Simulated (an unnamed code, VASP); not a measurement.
# HfTe2 (1T-HfTe2 monolayer) in two plane-wave programs, part 2 of 2

Aim: how closely do two programs agree when they are given the same cell, functional and k mesh?

VASP 6.6.1 and the unnamed code.

So far: The structure; the unnamed code: band structure, PBE with D3(BJ), spin-orbit coupling.

**3. VASP: band structure, PBE with D3(BJ), spin-orbit coupling**

Level of this step: PBE with D3(BJ), spin-orbit coupling; plane waves and PAW (Hf, Te) (VASP).

The same cell, functional, mesh and smearing now go to VASP, with its own data sets and cutoff.

Lines of VASP's logs that name or quote its potential files are left out.

INCAR

```
SYSTEM = HfTe2
PREC = Normal
ENCUT = 350
EDIFF = 1E-06
NELM = 120
ISMEAR = 0
SIGMA = 0.03
LREAL = .FALSE.
ALGO = Fast
GGA = PE
IVDW = 12
LNONCOLLINEAR = .TRUE.
MAGMOM = 0 0 0 0 0 0 0 0 0
NBANDS = 28
GGA_COMPAT = .FALSE.
LASPH = .TRUE.
LSORBIT = .TRUE.
LMAXMIX = 4
LWAVE = .FALSE.
LCHARG = .FALSE.
KPAR = 4
IDIPOL = 3
LDIPOL = .TRUE.
DIPOL = 0.5 0.5 0.5
```

POSCAR

```
HfTe2
1.0
    3.9108628569      0.0000000000      0.0000000000
   -1.9554314285      3.3869065848      0.0000000000
    0.0000000000      0.0000000000     22.0000000000
Hf Te
1 2
Direct
    0.0000000000      0.0000000000      0.5000000000
    0.3333333333      0.6666666667      0.4191187066
    0.6666666667      0.3333333333      0.5808812934
```

KPOINTS

```
Automatic mesh
0
Gamma
9 9 1
0 0 0
```

KPOINTS_OPT

```
Line mode
14
Line-mode
Reciprocal
  0.00000000   0.00000000   0.00000000 GAMMA
  0.50000000   0.00000000   0.00000000 M

  0.50000000   0.00000000   0.00000000 M
  0.33333333   0.33333333   0.00000000 K

  0.33333333   0.33333333   0.00000000 K
  0.00000000   0.00000000   0.00000000 GAMMA
```

PAW data sets: Hf and Te (PBE family, release 64).

Started as:

```sh
$ mpirun -np 4 vasp_ncl
```

Numbers of over 12 decimals in the logs are rounded to 6 here.

Output:

```text
[banner, memory and clock lines left out]
running    4 mpi-ranks, on    1 nodes
 distrk:  each k-point on    1 cores,    4 groups
 distr:  one band on    1 cores,    1 groups

 POSCAR found type information on POSCAR HfTe
 POSCAR found :  2 types and       3 ions
 LDA part: xc-table for (Slater+PW92), standard interpolation
 POSCAR, INCAR and KPOINTS ok, starting setup
 FFT: planning ... GRIDC
 FFT: planning ... GRID_SOFT
 FFT: planning ... GRID
 WAVECAR not read
 entering main loop
       N       E                     dE             d eps       ncg     rms          rms(c)
DAV:   1     0.797707955681E+02    0.79771E+02   -0.37119E+03   672   0.578E+02
DAV:   2    -0.885175960329E+01   -0.88623E+02   -0.83089E+02  1048   0.124E+02
DAV:   3    -0.194630398840E+02   -0.10611E+02   -0.10433E+02   912   0.470E+01
DAV:   4    -0.199286868667E+02   -0.46565E+00   -0.46294E+00  1036   0.116E+01
DAV:   5    -0.199397749782E+02   -0.11088E-01   -0.11074E-01  1012   0.197E+00    0.122E+01
RMM:   6    -0.191104072470E+02    0.82937E+00   -0.13507E+00   720   0.489E+00    0.672E+00
RMM:   7    -0.190099120108E+02    0.10050E+00   -0.64260E-01   804   0.345E+00    0.336E+00
RMM:   8    -0.189883585911E+02    0.21553E-01   -0.10288E-01   874   0.150E+00    0.991E-01
RMM:   9    -0.189828990600E+02    0.54595E-02   -0.21340E-02   851   0.711E-01    0.414E-01
RMM:  10    -0.189829994589E+02   -0.10040E-03   -0.12418E-02   842   0.546E-01    0.243E-01
RMM:  11    -0.189806772400E+02    0.23222E-02   -0.47690E-03   811   0.324E-01    0.839E-02
RMM:  12    -0.189804517532E+02    0.22549E-03   -0.13095E-03   946   0.179E-01    0.734E-02
RMM:  13    -0.189804937438E+02   -0.41991E-04   -0.86890E-04   868   0.129E-01    0.357E-02
RMM:  14    -0.189806345041E+02   -0.14076E-03   -0.15196E-04   878   0.626E-02    0.204E-02
RMM:  15    -0.189809428526E+02   -0.30835E-03   -0.85510E-05   865   0.475E-02    0.159E-02
RMM:  16    -0.189810333105E+02   -0.90458E-04   -0.32042E-05   955   0.266E-02    0.716E-03
RMM:  17    -0.189811221938E+02   -0.88883E-04   -0.83487E-06   885   0.131E-02    0.398E-03
RMM:  18    -0.189812117465E+02   -0.89553E-04   -0.78412E-06   831   0.107E-02    0.215E-03
RMM:  19    -0.189812258062E+02   -0.14060E-04   -0.99342E-07   701   0.484E-03    0.133E-03
RMM:  20    -0.189812365118E+02   -0.10706E-04   -0.51019E-07   651   0.322E-03    0.140E-03
RMM:  21    -0.189812476910E+02   -0.11179E-04   -0.38628E-07   678   0.254E-03    0.122E-03
RMM:  22    -0.189812507650E+02   -0.30741E-05   -0.21720E-07   626   0.177E-03    0.879E-04
RMM:  23    -0.189812512430E+02   -0.47794E-06   -0.26607E-08   401   0.999E-04
   1 F= -.19894875E+02 E0= -.19893802E+02  d E =-.214622E-02  mag=    -0.0000     0.0000    -0.0000
 Start KPOINTS_OPT (optional k-point list driver)
k-point batch [1-12\42]
       N       E                     dE             ncg
DAV:   1    -0.571364975038E+02   -0.17340E+04      672
DAV:   2    -0.996795341018E+03   -0.93966E+03     1012
DAV:   3    -0.113278141911E+04   -0.13599E+03      936
DAV:   4    -0.113969942035E+04   -0.69180E+01     1088
DAV:   5    -0.113982379736E+04   -0.12438E+00     1048
DAV:   6    -0.113982761114E+04   -0.38138E-02     1072
DAV:   7    -0.113982771278E+04   -0.10164E-03     1052
DAV:   8    -0.113982771670E+04   -0.39181E-05      964
DAV:   9    -0.113982771685E+04   -0.15435E-06      708
[...]
k-point batch [37-42\42]
       N       E                     dE             ncg
DAV:   1     0.175594458794E+04   -0.24910E+03      336
DAV:   2     0.131085290468E+04   -0.44509E+03      492
DAV:   3     0.124072975486E+04   -0.70123E+02      468
DAV:   4     0.123709386368E+04   -0.36359E+01      528
DAV:   5     0.123702223551E+04   -0.71628E-01      532
DAV:   6     0.123701980946E+04   -0.24261E-02      520
DAV:   7     0.123701971737E+04   -0.92090E-04      540
DAV:   8     0.123701971212E+04   -0.52442E-05      536
DAV:   9     0.123701971199E+04   -0.13719E-06      404
```

Parts of OUTCAR (step 3):

```text
ion  position               nearest neighbor table
   1  0.000  0.000  0.500-   2 2.87   3 2.87   3 2.87   2 2.87   3 2.87   2 2.87
   2  0.333  0.667  0.419-   1 2.87   1 2.87   1 2.87
   3  0.667  0.333  0.581-   1 2.87   1 2.87   1 2.87

  LATTYP: Found a hexagonal cell.
 ALAT       =     3.9108628569
 C/A-ratio  =     5.6253570644

 Subroutine GETGRP returns: Found 12 space group operations
 (whereof 12 operations were pure point group operations)

The static configuration has the point symmetry D_3d.

 Found     12 irreducible k-points:

   k-points           NKPTS =     12   k-points in BZ     NKDIM =     12   number of bands    NBANDS=     28

   dimension x,y,z NGX =    18 NGY =   18 NGZ =  108
   dimension x,y,z NGXF=    36 NGYF=   36 NGZF=  216

   ENCUT  =  350.0 eV  25.72 Ry    5.07 a.u.   5.97  5.97 33.56*2*pi/ulx,y,z

   NELECT =      16.0000    total number of electrons

 k-points in reciprocal lattice and weights: Automatic mesh
   0.00000000  0.00000000  0.00000000       0.012
   0.11111111  0.00000000  0.00000000       0.074
   0.22222222  0.00000000  0.00000000       0.074
   0.33333333  0.00000000  0.00000000       0.074
   0.44444444  0.00000000  0.00000000       0.074
   0.11111111  0.11111111  0.00000000       0.074
   0.22222222  0.11111111  0.00000000       0.148
   0.33333333  0.11111111  0.00000000       0.148
   0.44444444  0.11111111  0.00000000       0.074
   0.22222222  0.22222222  0.00000000       0.074
   0.33333333  0.22222222  0.00000000       0.148
   0.33333333  0.33333333  0.00000000       0.025

 dipolmoment           0.000000      0.000000     -0.000000 electrons x Angstroem

 average (electrostatic) potential at core
       1 -43.7309       2 -95.5003       3 -95.5003

 E-fermi :  -1.5367

 k-point     1 :       0.0000    0.0000    0.0000
  band No.  band energies     occupation
    ...
      8      -3.6323      1.00000
      9      -3.3969      1.00000
     10      -3.3969      1.00000
     11      -3.1609      1.00000
     12      -3.1609      1.00000
     13      -1.3303      0.00000
     14      -1.3303      0.00000
     15      -0.7186      0.00000
     16      -0.7186      0.00000
     17      -0.6929      0.00000
    ...

 k-point     2 :       0.1111    0.0000    0.0000
  band No.  band energies     occupation
    ...
     12      -2.8959      1.00000
     13      -2.2011      1.00000
     14      -2.2011      1.00000
     15      -1.5540      0.79264
     16      -1.5540      0.79264
     17      -0.6772      0.00000
     18      -0.6772      0.00000
     19      -0.0663      0.00000
     20      -0.0663      0.00000
     21       0.1630      0.00000
    ...

 k-point     3 :       0.2222    0.0000    0.0000
  band No.  band energies     occupation
    ...
     12      -3.4445      1.00000
     13      -2.6945      1.00000
     14      -2.6945      1.00000
     15      -2.0949      1.00000
     16      -2.0949      1.00000
     17      -1.0319      0.00000
     18      -1.0319      0.00000
     19       0.3885      0.00000
     20       0.3885      0.00000
     21       0.6259      0.00000
    ...

 Edisp (eV)   -0.91362

  Total      -0.13724    -0.13724     0.05299     0.00000     0.00000    -0.00000
  in kB      -0.75455    -0.75455     0.29136     0.00000     0.00000    -0.00000
  external pressure =       -0.41 kB  Pullay stress =        0.00 kB

  energy-cutoff  :      350.00
  volume of cell :      291.41
      direct lattice vectors                 reciprocal lattice vectors
     3.910862857  0.000000000  0.000000000     0.255698048  0.147627337  0.000000000
    -1.955431429  3.386906585  0.000000000     0.000000000  0.295254674  0.000000000
     0.000000000  0.000000000 22.000000000     0.000000000  0.000000000  0.045454545

 POSITION                                       TOTAL-FORCE (eV/Angst)
 -----------------------------------------------------------------------------------
      0.00000      0.00000     11.00000        -0.000000      0.000000      0.000000
     -0.00000      2.25794      9.22061         0.000000     -0.000000     -0.022947
      1.95543      1.12897     12.77939        -0.000000      0.000000      0.022947
 -----------------------------------------------------------------------------------
    total drift:                                0.000000      0.000000     -0.000000

  FREE ENERGIE OF THE ION-ELECTRON SYSTEM (eV)
  ---------------------------------------------------
  free  energy   TOTEN  =       -19.8948754377 eV

  energy  without entropy=      -19.8927292176  energy(sigma->0) =      -19.89380233

 vacuum level on the upper side and lower side of the slab         2.983         2.983

 Spin-Orbit-Coupling matrix elements
 Ion:    1  E_soc:     -0.1936187
 Ion:    2  E_soc:     -0.2083866
 Ion:    3  E_soc:     -0.2083866

[... 3 further parts left out ...]
```

The data set Hf keeps the semicore shell frozen, which is cheaper and a little less accurate.

**4. Differences**

Known differences besides the PAW data sets themselves: spin-orbit coupling enters by fully relativistic files in the unnamed code and inside the spheres in VASP; the data sets hold 58 valence electrons in the unnamed code (fully relativistic PAW (standard-fr) files) and 16 in VASP; the cutoff is 420 eV in the unnamed code and 350 eV in VASP (PREC = Normal). Total energies have different zeros and are not compared.

At this near-relaxed geometry the largest component of a force difference is 74 meV/Å. Levels from 3 eV below to 2 eV above the Fermi level differ by 16 meV r.m.s. and 30 meV at most; each VASP level is matched to the nearest of the unnamed code, which flatters the figure a little.

**5. Further runs**

The difference is large enough to ask for its cause, so further runs change the set-up of one program at a time, as the table lists.

```tsv
run	r.m.s. force difference (meV/Å)
as above	35
The unnamed code's larger PAW set (cutoff 620 eV)	37
norm-conserving potentials (cutoff 1088 eV)	35
```

Wall times of the further runs, in the table's order: the unnamed code 1.8 min and the unnamed code 3.1 min, on 4 threads of Arm Neoverse V1, shared host.

**6. Summary of results**

| Property | Result |
| --- | --- |
| r.m.s. force difference (band structure, PBE with D3(BJ), spin-orbit coupling) | 35 meV/Å |

**Reading.** The r.m.s. force difference is 35 meV/Å (band structure, PBE with D3(BJ), spin-orbit coupling), beyond the 12 meV/Å picked in this series as the mark of a large difference. For band structure, PBE with D3(BJ), spin-orbit coupling: no further run halves the r.m.s. force difference; only the unnamed code's side was varied, and the unnamed code's runs with other potentials lie closer to each other than to VASP, which for this quantity points to VASP's side; this was not tested here. 6 further runs on this material are not shown. How closely two codes agree says nothing of how well the functional describes the real material.

[Lines on the potential files, build, host, timing and source positions are cut from VASP's logs without a mark.]

[Logs are printed without paths, hosts, clocks, repeated set-up lines and the standing remarks that a program may print on its own settings, such as how far it seeks lower states.]

[Hosts, paths, dates, database ids (printed as entryN), source tags and the programs' standing remarks are cut or masked in the printed files.]
